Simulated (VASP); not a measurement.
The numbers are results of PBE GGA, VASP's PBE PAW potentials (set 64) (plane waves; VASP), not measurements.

A VASP calculation is set up with these files.

**KPOINTS**
```
Automatic mesh
0
Gamma
11 11 1
0 0 0
```

File POSCAR:
```
Au(111) slab
1
    2.9382408867     0.0000000000     0.0000000000
   -1.4691204433     2.5445914277    -0.0000000000
   -0.0000000000    -0.0000000000    29.6712174682
Au
6
Direct
  0.3333330000   0.6666670000   0.2978630000
  0.0000000000   0.0000000000   0.3787180000
  0.6666670000   0.3333330000   0.4595730000
  0.3333330000   0.6666670000   0.5404270000
  0.0000000000   0.0000000000   0.6212820000
  0.6666670000   0.3333330000   0.7021370000
```

**INCAR**
```
! general
SYSTEM =Au(111) slab
PREC   =Normal
ENCUT  =400
LREAL  =.FALSE.
LASPH  =.TRUE.

! electronic loop
EDIFF  =1E-5
NELM   =100
NELMIN =4
ALGO   =Normal
LMAXMIX=6

! smearing
ISMEAR =1
SIGMA  =0.1

! functional
GGA    =PE

! ions
IBRION =2
NSW    =50
ISIF   =2
EDIFFG =-0.03

! output
LWAVE  =.TRUE.
LCHARG =.FALSE.

! other
LDIPOL =.TRUE.
IDIPOL =3
DIPOL  =0.5 0.5 0.5
```

POTCAR, in this order: Au (PBE.64 set). Program: vasp_std.

The resulting files:

**OUTCAR**
```
 ion  position               nearest neighbor table
   1  0.333  0.667  0.298-   2 2.94   2 2.94   2 2.94
   2  0.000  0.000  0.379-   1 2.94   3 2.94   3 2.94   1 2.94   3 2.94   1 2.94
   3  0.667  0.333  0.460-   4 2.94   4 2.94   4 2.94   2 2.94   2 2.94   2 2.94
   4  0.333  0.667  0.540-   3 2.94   3 2.94   3 2.94   5 2.94   5 2.94   5 2.94
   5  0.000  0.000  0.621-   4 2.94   6 2.94   6 2.94   4 2.94   6 2.94   4 2.94
   6  0.667  0.333  0.702-   5 2.94   5 2.94   5 2.94
  LATTYP: Found a hexagonal cell.
 ALAT       =     2.9382408867
 C/A-ratio  =    10.0982930305
 Subroutine PRICEL returns:
 Original cell was already a primitive cell.
 Subroutine GETGRP returns: Found 12 space group operations
The static configuration has the point symmetry D_3d.
The dynamic configuration has the point symmetry D_3d.
 Subroutine INISYM returns: Found 12 space group operations
 Subroutine IBZKPT returns following result:
 Found     16 irreducible k-points:

 Following reciprocal coordinates:
            Coordinates               Weight
  0.000000  0.000000  0.000000      1.000000
  0.090909  0.000000  0.000000      6.000000
  0.181818  0.000000  0.000000      6.000000
  0.272727  0.000000  0.000000      6.000000
  0.363636 -0.000000  0.000000      6.000000
  0.454545  0.000000  0.000000      6.000000
  0.090909  0.090909  0.000000      6.000000
  0.181818  0.090909  0.000000     12.000000
  0.272727  0.090909  0.000000     12.000000
  0.363636  0.090909  0.000000     12.000000
  0.454545  0.090909  0.000000      6.000000
  0.181818  0.181818  0.000000      6.000000
  0.272727  0.181818  0.000000     12.000000
  0.363636  0.181818  0.000000     12.000000
  0.272727  0.272727  0.000000      6.000000
  0.363636  0.272727  0.000000      6.000000
   k-points           NKPTS =     16   k-points in BZ     NKDIM =     16   number of bands    NBANDS=     39
   number of dos      NEDOS =    301   number of ions     NIONS =      6
   total plane-waves  NPLWV =  29400
   dimension x,y,z NGX =    14 NGY =   14 NGZ =  150
   dimension x,y,z NGXF=    28 NGYF=   28 NGZF=  300
   ions per type =               6
   PREC   = normal    normal or accurate (medium, high low for compatibility)
   ISTART =      0    job   : 0-new  1-cont  2-samecut
   ICHARG =      2    charge: 1-file 2-atom 10-const
   ISPIN  =      1    spin polarized calculation?
   LNONCOLLINEAR =      F non collinear calculations
   LSORBIT =      F    spin-orbit coupling
   INIWAV =      1    electr: 0-lowe 1-rand  2-diag
   ENCUT  =  400.0 eV  29.40 Ry    5.42 a.u.   4.79  4.79 48.39*2*pi/ulx,y,z
   NELM   =    100;   NELMIN=  4; NELMDL= -5     # of ELM steps
   EDIFF  = 0.1E-04   stopping-criterion for ELM
   LREAL  =      F    real-space projection
   NLSPLINE    = F    spline interpolate recip. space projectors
   LMAXMIX     =    6 max onsite mixed and CHGCAR
   VOSKOWN=      0    Vosko Wilk Nusair interpolation
   EDIFFG = -.3E-01   stopping-criterion for IOM
   NSW    =     50    number of steps for IOM
   NBLOCK =      1;   KBLOCK =     50    inner block; outer block
   IBRION =      2    ionic relax: 0-MD 1-quasi-New 2-CG
   NFREE  =      1    steps in history (QN), initial steepest desc. (CG)
   ISIF   =      2    stress and relaxation
   ISYM   =      2    0-nonsym 1-usesym 2-fastsym
   TEIN   =    0.0    initial temperature
   TEBEG  =    0.0;   TEEND  =   0.0 temperature during run
   SMASS  =  -3.00    Nose mass-parameter (am)
   PSTRESS=    0.0 pullay stress
   NELECT =      66.0000    total number of electrons
   EFERMI =   0.00;   METHOD = LEGACY
   ISMEAR =     1;   SIGMA  =   0.10  broadening in eV -4-tet -1-fermi 0-gaus
   IALGO  =     38    algorithm
   LDIAG  =      T    sub-space diagonalisation (order eigenvalues)
   IMIX   =      4    mixing-type and parameters
     AMIX     =   0.40;   BMIX     =  1.00
...
```

**OSZICAR**
```
       N       E                     dE             d eps       ncg     rms          rms(c)
DAV:   1     0.394232336050E+03    0.39423E+03   -0.27298E+04  1248   0.121E+03
DAV:   2    -0.189804105043E+01   -0.39613E+03   -0.37140E+03  1474   0.274E+02
DAV:   3    -0.197992142637E+02   -0.17901E+02   -0.17175E+02  1433   0.528E+01
DAV:   4    -0.202123856251E+02   -0.41317E+00   -0.41260E+00  1435   0.872E+00
DAV:   5    -0.202221047340E+02   -0.97191E-02   -0.97164E-02  1528   0.131E+00    0.179E+01
DAV:   6    -0.188409974589E+02    0.13811E+01   -0.49796E+00  1409   0.155E+01    0.125E+01
DAV:   7    -0.190859964804E+02   -0.24500E+00   -0.34281E+00  1392   0.199E+01    0.504E+00
DAV:   8    -0.188689578930E+02    0.21704E+00   -0.37808E+00  1395   0.249E+01    0.313E+00
DAV:   9    -0.187077311373E+02    0.16123E+00   -0.60419E-01  1438   0.824E+00    0.477E-01
DAV:  10    -0.187057429822E+02    0.19882E-02   -0.63376E-02  1486   0.175E+00    0.190E-01
DAV:  11    -0.187061549542E+02   -0.41197E-03   -0.29810E-03  1364   0.435E-01    0.174E-01
DAV:  12    -0.187059030352E+02    0.25192E-03   -0.76663E-04  1449   0.223E-01    0.982E-02
DAV:  13    -0.187059033040E+02   -0.26877E-06   -0.36543E-04  1475   0.166E-01    0.273E-02
DAV:  14    -0.187059150975E+02   -0.11794E-04   -0.39376E-05  1151   0.465E-02    0.160E-02
DAV:  15    -0.187059240206E+02   -0.89231E-05   -0.85045E-06   841   0.232E-02
   1 F= -.18705924E+02 E0= -.18706454E+02  d E =-.187059E+02
       N       E                     dE             d eps       ncg     rms          rms(c)
DAV:   1    -0.187061317961E+02   -0.21670E-03   -0.14415E-01  1248   0.162E+00    0.418E-02
DAV:   2    -0.187062752559E+02   -0.14346E-03   -0.14837E-03  1374   0.233E-01    0.286E-02
DAV:   3    -0.187062684130E+02    0.68429E-05   -0.74559E-05  1403   0.534E-02    0.149E-02
DAV:   4    -0.187062694078E+02   -0.99476E-06   -0.25058E-05   860   0.491E-02
   2 F= -.18706269E+02 E0= -.18706773E+02  d E =-.345387E-03
```

**OUTCAR**
```
------------------------ aborting loop because EDIFF is reached ----------------------------------------
  FORCE on cell =-STRESS in cart. coord.  units (eV):
  Direction    XX          YY          ZZ          XY          YZ          ZX
  --------------------------------------------------------------------------------------
  Total       -2.2429652     -2.2429656     -0.0253152     -0.0000000      0.0000000     -0.0000000
  in kB      -16.1991528    -16.1991551     -0.1828316     -0.0000000      0.0000000     -0.0000000
  external PRESSURE =     -10.8603798 kB  Pullay stress =       0.0000000 kB
  volume of cell :      221.84
      direct lattice vectors                 reciprocal lattice vectors
     2.938240887  0.000000000  0.000000000     0.340339693  0.196495199  0.000000000
    -1.469120443  2.544591428  0.000000000     0.000000000  0.392990399  0.000000000
     0.000000000  0.000000000 29.671217468     0.000000000  0.000000000  0.033702695
 POSITION                                       TOTAL-FORCE (eV/Angst)
 -----------------------------------------------------------------------------------
     -0.00000      1.69640      8.83638         0.000000     -0.000000     -0.018370
      0.00000      0.00000     11.23964         0.000000     -0.000000      0.026548
      1.46912      0.84820     13.63484        -0.000000     -0.000000     -0.002929
     -0.00000      1.69640     16.03638         0.000000      0.000000      0.002929
     -1.46912      2.54459     18.43158         0.000000      0.000000     -0.026548
      1.46912      0.84820     20.83484        -0.000000      0.000000      0.018370
 -----------------------------------------------------------------------------------
    total drift:                                0.000000      0.000000     -0.000000
  FREE ENERGIE OF THE ION-ELECTRON SYSTEM (eV)
  ---------------------------------------------------
  free  energy   TOTEN  =       -18.7062694078 eV

  energy  without entropy=      -18.7077816280  energy(sigma->0) =      -18.70677348

 reached required accuracy - stopping structural energy minimisation
```
(Selected blocks of OUTCAR.)

### CONTCAR
```
Au(111) slab
   1.00000000000000
     2.9382408867000001    0.0000000000000000    0.0000000000000000
    -1.4691204433000000    2.5445914276999999    0.0000000000000000
     0.0000000000000000    0.0000000000000000   29.6712174681999983
  Au
     6
Direct
     0.3333330000000032    0.6666669999999968    0.2978097418005952
     0.0000000000000000    0.0000000000000000    0.3788062421596168
     0.6666669999999968    0.3333330000000032    0.4595308333751890
     0.3333330000000032    0.6666669999999968    0.5404691666248109
     0.0000000000000000    1.0000000000000000    0.6211937578403832
     0.6666669999999968    0.3333330000000032    0.7021902581994047
```

### OUTCAR
```
 val. band max:        1.3703745577   @ k =   0.0909   0.0000   0.0000

 cond. band min:       1.4862602443   @ k =   0.2727   0.0000   0.0000


 Fermi energy:         1.3708224558

 k-point     1 :       0.0000    0.0000    0.0000
  band No.  band energies     occupation
      1      -7.6144      2.00000
      2      -6.9739      2.00000
      3      -6.1576      2.00000
      4      -5.5257      2.00000
      5      -5.1737      2.00000
      6      -5.1418      2.00000
      7      -3.0334      2.00000
      8      -2.9614      2.00000
      9      -2.9138      2.00000
     10      -2.9138      2.00000
     11      -2.8572      2.00000
     12      -2.8572      2.00000
     13      -2.7401      2.00000
     14      -2.7400      2.00000
     15      -2.7299      2.00000
     16      -2.6813      2.00000
     17      -2.6813      2.00000
     18      -2.3143      2.00000
     19      -2.3143      2.00000
     20      -2.2924      2.00000
     21      -2.2924      2.00000
     22      -2.2709      2.00000
     23      -1.5641      2.00000
     24      -1.5641      2.00000
     25      -1.4582      2.00000
     26      -1.4582      2.00000
     27      -1.2370      2.00000
     28      -1.2370      2.00000
     29      -1.1082      2.00000
     30      -0.9139      2.00000
     31      -0.9139      2.00000
     32      -0.5424      2.00000
     33      -0.5424      2.00000
     34      -0.4213      2.00000
     35      -0.4213      2.00000
     36       0.8867      2.00000
     37       1.6333     -0.00130
     38       5.6020      0.00000
     39       6.3289      0.00000

 k-point     2 :       0.0909    0.0000    0.0000
  band No.  band energies     occupation
      1      -7.3734      2.00000
      2      -6.7389      2.00000
      3      -5.9259      2.00000
      4      -5.3042      2.00000
      5      -4.9615      2.00000
      6      -4.9264      2.00000
      7      -3.1930      2.00000
      8      -3.1307      2.00000
      9      -3.0232      2.00000
...
```

Unless said otherwise, spin-orbit coupling is left out, though it shifts the bands of the heavy elements here.

The cell is a thin slab with vacuum, built from Au (fcc): (111) face.
